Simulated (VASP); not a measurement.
These are PBE GGA with D3 dispersion (Becke-Johnson damping), VASP's PBE PAW potentials (set 64) (plane waves; VASP) values and carry that method's errors.

VASP ran on this input.

**POSCAR**
```
Sn
1
    0.0000000000     3.3174142991     3.3174142991
    3.3174142991     0.0000000000     3.3174142991
    3.3174142991     3.3174142991     0.0000000000
Sn
2
Direct
  0.0000000000   0.0000000000   0.0000000000
  0.2500000000   0.2500000000   0.2500000000
```

File KPOINTS:
```
Automatic mesh
0
gamma
10 10 10
```

### INCAR
```
! general
SYSTEM  = Sn
PREC    = Accurate
ENCUT   = 520
LREAL   = .FALSE.
LASPH   = .TRUE.

! electronic loop
EDIFF   = 1E-7
NELM    = 100
ALGO    = Normal
LMAXMIX = 4

! smearing
ISMEAR  = 1
SIGMA   = 0.1

! functional
GGA     = PE
IVDW    = 12

! ions
ISIF    = 2

! output
LWAVE   = .FALSE.
LCHARG  = .FALSE.
```

POTCAR, in this order: Sn_d (PBE.64 set). Program: vasp_std.

### Question
What will the output report for the number of irreducible k-points (NKPTS), largest plane-wave count, number of space-group operations, FFT grid (NGX, NGY, NGZ)?

### Answer

```yaml
number of irreducible k-points (NKPTS): 47
largest_plane_wave_count: 1989
number_of_space_group_operations: 48
FFT grid (NGX, NGY, NGZ): 36 × 36 × 36
```

The compound is Sn in the diamond structure, grey tin, stable below 13 °C. This cell is one point of a volume scan, at 1.03 of the reference volume.
